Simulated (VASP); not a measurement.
# Li2Pt (P4_2/mnm) in VASP: notebook

The runs below take Li2Pt through relaxation of cell and atoms, with PBEsol.

Everything below comes from runs of VASP 6.6.1. Logs are shortened: lines on timing, memory, paths and dates and some standing lists are left out, and cuts for length are marked.

**1. The cell of the first run**

The structure is tetragonal, space group P4_2/mnm (No. 136). Conventional cell: a = 6.449 Å, b = 6.449 Å, c = 2.689 Å, α = 90.00°, β = 90.00°, γ = 90.00°. Pt (site symmetry mmm) has 6 Li at 2.41 to 2.54 Å and 2 Pt at 2.69 Å within 3.2 Å. Li (site symmetry m2m) has 3 Pt at 2.41 to 2.54 Å and 2 Li at 2.69 Å within 3.2 Å.

**2. Relaxation of cell and atoms, PBEsol**

Contents of INCAR:

```
SYSTEM = Li2Pt
  PREC = Accurate
  ENCUT = 600
  EDIFF = 1E-6
  ISMEAR = -1
  SIGMA = 0.1
  LREAL = .False.
  LASPH = .True.
  NELM = 80
  ALGO = Normal
  ISIF = 3
  LWAVE = .False.
  LCHARG = .False.
  GGA = PS
  IBRION = 2
  NSW = 80
  EDIFFG = -0.03
```

Contents of KPOINTS:

```
regular mesh
0
Gamma
  3 3 6
  0 0 0
```

Contents of POSCAR:

```
Li2Pt
1.0
    6.4494760153      0.0000000000      0.0000000000
    0.0000000000      6.4494760153      0.0000000000
    0.0000000000      0.0000000000      2.6889982349
Pt Li
2 4
Direct
    0.0000000000      0.0000000000      0.0000000000
    0.5000000000      0.5000000000      0.5000000000
    0.2639402641      0.2639402641      0.0000000000
    0.2360597359      0.7639402641      0.5000000000
    0.7360597359      0.7360597359      0.0000000000
    0.7639402641      0.2360597359      0.5000000000
```

Potentials or basis: VASP PAW PBE potentials, release 64 (Pt, Li_sv).

The run is started by

```
$ cat potpaw_PBE.64/Pt/POTCAR potpaw_PBE.64/Li_sv/POTCAR > POTCAR
$ mpirun -np 1 vasp_std > vasp.out
```

OUTCAR:

```text
SYSTEM = Li2Pt
   PREC = Accurate
   ENCUT = 600
   EDIFF = 1E-6
   ISMEAR = -1
   LREAL = .False.
   LASPH = .True.
   NELM = 80
   ISIF = 3
   GGA = PS
   IBRION = 2
   NSW = 80
   EDIFFG = -0.03

 ion  position               nearest neighbor table
   1  0.000  0.000  0.000-   3 2.41   5 2.41   4 2.54   6 2.54   4 2.54   6 2.54
   2  0.500  0.500  0.500-   4 2.41   6 2.41   5 2.54   3 2.54   3 2.54   5 2.54
   3  0.264  0.264  0.000-   1 2.41   2 2.54   2 2.54
   4  0.236  0.764  0.500-   2 2.41   1 2.54   1 2.54
   5  0.736  0.736  0.000-   1 2.41   2 2.54   2 2.54
   6  0.764  0.236  0.500-   2 2.41   1 2.54   1 2.54

  LATTYP: Found a simple tetragonal cell.
 ALAT       =     6.4494760153
 C/A-ratio  =     0.4169328219

  Lattice vectors:

 A1 = (   6.4494760153,   0.0000000000,   0.0000000000)
 A2 = (   0.0000000000,   6.4494760153,   0.0000000000)
 A3 = (   0.0000000000,   0.0000000000,   2.6889982349)

Analysis of symmetry for initial positions (statically):
=====================================================================
 Subroutine PRICEL returns:
 Original cell was already a primitive cell.

 Routine SETGRP: Setting up the symmetry group for a
 simple tetragonal supercell.

 Subroutine GETGRP returns: Found 16 space group operations
 (whereof  8 operations were pure point group operations)
 out of a pool of 16 trial point group operations.

The static configuration has the point symmetry D_2h.
 The point group associated with its full space group is D_4h.

Analysis of symmetry for dynamics (positions and initial velocities):
=====================================================================
 Subroutine PRICEL returns:
 Original cell was already a primitive cell.

 Routine SETGRP: Setting up the symmetry group for a
 simple tetragonal supercell.

 Subroutine GETGRP returns: Found 16 space group operations
 (whereof  8 operations were pure point group operations)
 out of a pool of 16 trial point group operations.

The dynamic configuration has the point symmetry D_2h.
 The point group associated with its full space group is D_4h.

 Subroutine INISYM returns: Found 16 space group operations
 (whereof  8 operations are pure point group operations),
 and found     1 'primitive' translations

----------------------------------------------------------------------------------------

                                     Primitive cell

  volume of cell :     111.8509

  direct lattice vectors                    reciprocal lattice vectors
     6.449476015  0.000000000  0.000000000     0.155051356  0.000000000  0.000000000
     0.000000000  6.449476015  0.000000000     0.000000000  0.155051356  0.000000000
     0.000000000  0.000000000  2.688998235     0.000000000  0.000000000  0.371885703

  length of vectors
     6.449476015  6.449476015  2.688998235     0.155051356  0.155051356  0.371885703

  position of ions in fractional coordinates (direct lattice)
     0.000000000  0.000000000  0.000000000
     0.500000000  0.500000000  0.500000000
     0.263940264  0.263940264  0.000000000
     0.236059736  0.763940264  0.500000000
     0.736059736  0.736059736  0.000000000
     0.763940264  0.236059736  0.500000000

  ion indices of the primitive-cell ions
   primitive index   ion index
                 1           1
                 2           2
                 3           3
                 4           4
                 5           5
                 6           6

----------------------------------------------------------------------------------------

 KPOINTS: regular mesh

Automatic generation of k-mesh.
 Grid dimensions read from file:
 generate k-points for:    3    3    6

 Generating k-lattice:

  Cartesian coordinates                     Fractional coordinates (reciprocal lattice)
     0.051683785  0.000000000  0.000000000     0.333333333  0.000000000  0.000000000
     0.000000000  0.051683785  0.000000000     0.000000000  0.333333333  0.000000000
     0.000000000  0.000000000  0.061980951     0.000000000  0.000000000  0.166666667

  Length of vectors
     0.051683785  0.051683785  0.061980951

  Shift w.r.t. Gamma in fractional coordinates (k-lattice)
     0.000000000  0.000000000  0.000000000

 Subroutine IBZKPT returns following result:
 ===========================================

 Found     12 irreducible k-points:

 Following reciprocal coordinates:
            Coordinates               Weight
  0.000000  0.000000  0.000000      1.000000
  0.333333  0.000000  0.000000      4.000000
  0.333333  0.333333  0.000000      4.000000
  0.000000  0.000000  0.166667      2.000000
  0.333333  0.000000  0.166667      8.000000
  0.333333  0.333333  0.166667      8.000000
  0.000000  0.000000  0.333333      2.000000
  0.333333  0.000000  0.333333      8.000000
  0.333333  0.333333  0.333333      8.000000
  0.000000  0.000000  0.500000      1.000000
  0.333333  0.000000  0.500000      4.000000
  0.333333  0.333333  0.500000      4.000000
   k-points           NKPTS =     12   k-points in BZ     NKDIM =     12   number of bands    NBANDS=     20
   number of dos      NEDOS =    301   number of ions     NIONS =      6
   total plane-waves  NPLWV =  69984
   dimension x,y,z NGX =    54 NGY =   54 NGZ =   24
   dimension x,y,z NGXF=   108 NGYF=  108 NGZF=   48
   ions per type =               2   4
   NGX,Y,Z   is equivalent  to a cutoff of  13.92, 13.92, 14.84 a.u.
   NGXF,Y,Z  is equivalent  to a cutoff of  27.84, 27.84, 29.68 a.u.
 SYSTEM =  Li2Pt
   PREC   = accura    normal or accurate (medium, high low for compatibility)
   ISTART =      0    job   : 0-new  1-cont  2-samecut
   ICHARG =      2    charge: 1-file 2-atom 10-const
   ISPIN  =      1    spin polarized calculation?
   LNONCOLLINEAR =      F non collinear calculations
   LSORBIT =      F    spin-orbit coupling
   LASPH  =      T    aspherical Exc in radial PAW
   ENCUT  =  600.0 eV  44.10 Ry    6.64 a.u.  12.88 12.88  5.37*2*pi/ulx,y,z
   NELM   =     80;   NELMIN=  2; NELMDL= -5     # of ELM steps
   EDIFF  = 0.1E-05   stopping-criterion for ELM
   LREAL  =      F    real-space projection
   EDIFFG = -.3E-01   stopping-criterion for IOM
   NSW    =     80    number of steps for IOM
   IBRION =      2    ionic relax: 0-MD 1-quasi-New 2-CG
   NFREE  =      1    steps in history (QN), initial steepest desc. (CG)
   ISIF   =      3    stress and relaxation
   ISYM   =      2    0-nonsym 1-usesym 2-fastsym
   POTIM  = 0.5000    time-step for ionic-motion
   TEBEG  =    0.0;   TEEND  =   0.0 temperature during run
   PSTRESS=    0.0 pullay stress
   NELECT =      32.0000    total number of electrons
   NUPDOWN=      -1.0000    fix difference up-down
   EMIN   =  10.00;   EMAX   =-10.00  energy-range for DOS
   EFERMI =   0.00;   METHOD = LEGACY
   ISMEAR =    -1;   SIGMA  =   0.10  broadening in eV -4-tet -1-fermi 0-gaus
   EFERMI_NEDOS =   21; number of points for ismear=-14 and -15
   IALGO  =     38    algorithm
   IMIX   =      4    mixing-type and parameters
     AMIX     =   0.40;   BMIX     =  1.00
     AMIX_MAG =   1.60;   BMIX_MAG =  1.00
  volume/ion in A,a.u.               =      18.64       125.80
  Fermi-wavevector in a.u.,A,eV,Ry     =   1.078727  2.038499 15.832457  1.163653
  Thomas-Fermi vector in A             =   2.214674
   LORBIT       =      0    0 simple, 1 ext, 2 COOP (PROOUT), +10 PAW based schemes
   GGA     = PS    functional components
   LHFCALC =     F    Hartree Fock is set to
   AEXX    =    0.0000 exact exchange contribution
   IVDW    =     0    specifies the selected vdW correction
   LEPSILON=     F    determine dielectric tensor
   LRPA    =     F    only Hartree local field effects (RPA)
 conjugate gradient relaxation of ions
 non-spin polarized calculation
  energy-cutoff  :      600.00
  volume of cell :      111.85
 maximum number of plane-waves:      3750
 NGX is ok and might be reduce to    54
   NGX = 25   NGY = 25   NGZ = 11

--------------------------------------- Ionic step        1  -------------------------------------------

 number of electron      32.0000004 magnetization

 Free energy of the ion-electron system (eV)
  ---------------------------------------------------
  ext. energy  EPLUGINS =         0.00000000
  ---------------------------------------------------
  free energy    TOTEN  =       -23.30980991 eV

  energy without entropy =      -23.25374064  energy(sigma->0) =      -23.28177528

------------------------ aborting loop because EDIFF is reached ----------------------------------------

  FORCE on cell =-STRESS in cart. coord.  units (eV):
  Direction    XX          YY          ZZ          XY          YZ          ZX
  --------------------------------------------------------------------------------------
  -------------------------------------------------------------------------------------
  Total        0.1348228      0.1348228     -1.2503140      0.0000000      0.0000000      0.0000000
  in kB        1.9312329      1.9312329    -17.9097811      0.0000000      0.0000000      0.0000000
  external PRESSURE =      -4.6824385 kB  Pullay stress =       0.0000000 kB
[... 105 lines left out ...]
  energy  without entropy=      -23.2588441277  energy(sigma->0) =      -23.28834349

--------------------------------------- Ionic step        4  -------------------------------------------

 number of electron      32.0000004 magnetization

 Free energy of the ion-electron system (eV)
  ---------------------------------------------------
  ext. energy  EPLUGINS =         0.00000000
  ---------------------------------------------------
  free energy    TOTEN  =       -23.31846486 eV

  energy without entropy =      -23.25916642  energy(sigma->0) =      -23.28881564

 E-fermi :   2.7846     XC(G=0):  -8.6384

 val. band max:        2.7247586340   @ k =   0.0000   0.0000   0.0000
 cond. band min:       2.8305086910   @ k =   0.3333   0.0000   0.0000
 fundamental gap:      0.1057500569
 Fermi energy:         2.7845693108

 k-point     1 :       0.0000    0.0000    0.0000
  band No.  band energies     occupation
      1     -42.4152      2.00000
      2     -42.4110      2.00000
      3     -42.4110      2.00000
      4     -42.4101      2.00000
      5      -3.0910      2.00000
      6      -2.7910      2.00000
[... 12 lines left out ...]
     19       3.7816      0.00009
[... 285 lines left out ...]
  FREE ENERGIE OF THE ION-ELECTRON SYSTEM (eV)
  ---------------------------------------------------
  free  energy   TOTEN  =       -23.3184648550 eV

  energy  without entropy=      -23.2591664169  energy(sigma->0) =      -23.28881564

 reached required accuracy - stopping structural energy minimisation
```

Run time: 39 s. Hardware: 1 thread of Intel Xeon 6975P-C (Granite Rapids), shared host; peak memory 0.27 GiB.

Results:

```yaml
Free_energy: -23.3185 eV
Relaxed_volume: 18.54 Å³/atom
Relaxed_cell: a = 6.468 Å, b = 6.468 Å, c = 2.659 Å, α = 90.00°, β = 90.00°, γ = 90.00°
Space_group_after_relaxing_to_0.1_Å: P4_2/mnm (No. 136)
Energy_gained_by_relaxing: 1.4 meV/atom
Ionic_steps: 4
Pressure_after_relaxing: 0.1 GPa
Largest_force_after_relaxing: 0.021 eV/Å
Band_gap_on_the_k_mesh: zero (bands 16 and 17 overlap by 1.82 eV)
```

Forces on the atoms (eV/Å):
```
Pt   0.000  0.000  0.000
Pt   0.000  0.000  0.000
Li   0.015  0.015  0.000
Li  -0.015  0.015  0.000
Li  -0.015 -0.015  0.000
Li   0.015 -0.015  0.000
```

Step by step:
```
step  energy change (eV)  largest force (eV/Å)  pressure (GPa)  volume (Å³)
   1              0.0000                0.0805           -0.47       111.85
   2             -0.0079                0.0365            0.15       110.97
   3             -0.0080                0.0316            0.22       110.87
   4             -0.0087                0.0214            0.08       111.24
```

Final structure:
```cif
data_structure
_symmetry_space_group_name_H-M 'P 1'
_symmetry_Int_Tables_number 1
_cell_length_a 6.4678
_cell_length_b 6.4678
_cell_length_c 2.6592
_cell_angle_alpha 90.000
_cell_angle_beta 90.000
_cell_angle_gamma 90.000
_cell_volume 111.24
loop_
_atom_site_label
_atom_site_type_symbol
_atom_site_fract_x
_atom_site_fract_y
_atom_site_fract_z
_atom_site_occupancy
Pt1 Pt 0.00000 0.00000 0.00000 1
Pt2 Pt 0.50000 0.50000 0.50000 1
Li1 Li 0.26461 0.26461 0.00000 1
Li2 Li 0.23539 0.76461 0.50000 1
Li3 Li 0.73539 0.73539 0.00000 1
Li4 Li 0.76461 0.23539 0.50000 1
```

Caveat: the k points lie up to 0.39 Å⁻¹ apart in the final cell, too coarse for converged energies and pressures of a metal; the cutoff is under 1.25 times the usual one of these potentials, so pressure, stress and relaxed cells hold a basis-set (Pulay) error; the PAW data sets were made with another functional, which shifts forces and pressure a little; spin-orbit coupling is left out, which moves the levels of the heavy elements.

**3. Relaxation of cell and atoms, PBEsol**

This run uses another cell than the first one, of 15.32 Å³/atom.

Contents of INCAR:

```
PREC = Accurate
ENCUT = 600
EDIFF = 1E-6
ISMEAR = -1
SIGMA = 0.1
LREAL = F
LASPH = T
NELM = 80
ALGO = Normal
ISIF = 3
LWAVE = F
LCHARG = F
GGA = PS
IBRION = 2
NSW = 80
EDIFFG = -0.03
```

Contents of KPOINTS:

```
regular mesh
0
Gamma
  4 4 5
```

Contents of POSCAR:

```
Li2Pt
1.0
    5.2100000000      0.0000000000      0.0000000000
    0.0000000000      5.2100000000      0.0000000000
    0.0000000000      0.0000000000      3.3865000000
Pt Li
2 4
Direct
    0.0000000000      0.0000000000      0.0000000000
    0.5000000000      0.5000000000      0.5000000000
    0.3050000000      0.3050000000      0.0000000000
    0.1950000000      0.8050000000      0.5000000000
    0.6950000000      0.6950000000      0.0000000000
    0.8050000000      0.1950000000      0.5000000000
```

Potentials or basis: VASP PAW PBE potentials, release 64 (Pt, Li_sv).

The run is started by

```
$ cat potpaw_PBE.64/Pt/POTCAR potpaw_PBE.64/Li_sv/POTCAR > POTCAR
$ mpirun -np 1 vasp_std > vasp.out
```

Wall time 4.3 min (1 thread of Intel Xeon 6975P-C (Granite Rapids), shared host); peak memory 0.25 GiB.

The run converged. Its results:

```
Free energy                           : -22.6832 eV
Relaxed volume                        : 18.23 Å³/atom
Relaxed cell                          : a = 6.348 Å, b = 6.348 Å, c = 2.714 Å, α = 90.00°, β = 90.00°, γ = 90.00°
Space group after relaxing (to 0.1 Å) : P4_2/mnm (No. 136)
Energy gained by relaxing             : 379.8 meV/atom
Ionic steps                           : 23
Pressure after relaxing               : 0.0 GPa
Largest force after relaxing          : 0.018 eV/Å
Band gap on the k mesh                : zero (bands 16 and 17 overlap by 0.75 eV)
```

Forces in eV/Å, atoms in the order of the input:
```
Pt   0.000  0.000  0.000
Pt   0.000  0.000  0.000
Li  -0.013 -0.013  0.000
Li   0.013 -0.013  0.000
Li   0.013  0.013  0.000
Li  -0.013  0.013  0.000
```

Stress tensor (GPa, compression positive):
```
 0.10  0.00  0.00
 0.00  0.10  0.00
 0.00  0.00 -0.25
```

Step by step:
| step | energy change (eV) | largest force (eV/Å) | pressure (GPa) | volume (Å³) |
| --- | --- | --- | --- | --- |
| 1 | 0.0000 | 0.6718 | 14.31 | 91.92 |
| 2 | -0.9658 | 0.0693 | 2.61 | 111.36 |
| 3 | -1.0147 | 0.1006 | -0.79 | 122.67 |
| 4 | -1.0256 | 0.0607 | 0.02 | 119.38 |
| 5 | -1.0257 | 0.0528 | 0.19 | 118.79 |
| 6 | -1.0459 | 0.0301 | 0.05 | 119.35 |
| 7 | -1.0888 | 0.2630 | -0.34 | 120.91 |
| 8 | -1.1112 | 0.6783 | -0.94 | 123.47 |
| 9 | -1.1202 | 0.6995 | -1.00 | 123.54 |
| 10 | -1.1507 | 0.7628 | -1.20 | 123.71 |
| 11 | -1.2268 | 0.8851 | -1.61 | 123.90 |
| 12 | -1.3925 | 1.0703 | -2.15 | 123.62 |
| 13 | -0.9958 | 1.2321 | 0.69 | 120.27 |
| 14 | -1.4260 | 1.0910 | -2.21 | 123.44 |
| 15 | -1.4421 | 1.1333 | -2.16 | 123.10 |
| 16 | -1.5124 | 1.1142 | -2.11 | 122.17 |
| 17 | -1.5898 | 1.0459 | -1.61 | 120.15 |
| 18 | -1.7077 | 0.9740 | -1.49 | 118.80 |
| 19 | -2.0030 | 0.7354 | -0.95 | 114.79 |
| 20 | -2.2662 | 0.1010 | 1.29 | 106.96 |
| 21 | -2.2771 | 0.0353 | 0.26 | 108.80 |
| 22 | -2.2776 | 0.0183 | -0.01 | 109.30 |
| 23 | -2.2785 | 0.0180 | -0.02 | 109.39 |

Final structure:
```
Pt Li
1.0
     6.34848    0.00000    0.00000
     0.00000    6.34848    0.00000
     0.00000    0.00000    2.71420
Pt Li
2 4
Direct
  0.00000 0.00000 0.00000
  0.50000 0.50000 0.50000
  0.26500 0.26500 0.00000
  0.23500 0.76500 0.50000
  0.73500 0.73500 0.00000
  0.76500 0.23500 0.50000
```

Levels at points of the mesh, in eV from the Fermi level:
```tsv
k point	band 13	band 14	band 15	band 16	band 17	band 18	band 19	band 20
(0.00, 0.00, 0.00)	-0.65	-0.65	-0.49	-0.49	0.20	0.20	1.28	1.28
(0.50, 0.00, 0.00)	-0.65	-0.65	-0.50	-0.50	0.00	0.00	0.76	0.76
(0.50, 0.50, 0.00)	-1.55	-1.55	-0.66	-0.66	-0.49	-0.49	2.39	2.39
```

Caveat: the k points lie up to 0.46 Å⁻¹ apart in the final cell, too coarse for converged energies and pressures of a metal; the cutoff is under 1.25 times the usual one of these potentials, so pressure, stress and relaxed cells hold a basis-set (Pulay) error; the volume moved by over 15 % at a fixed basis, so the end points are rough; the PAW data sets were made with another functional, which shifts forces and pressure a little; spin-orbit coupling is left out, which moves the levels of the heavy elements.
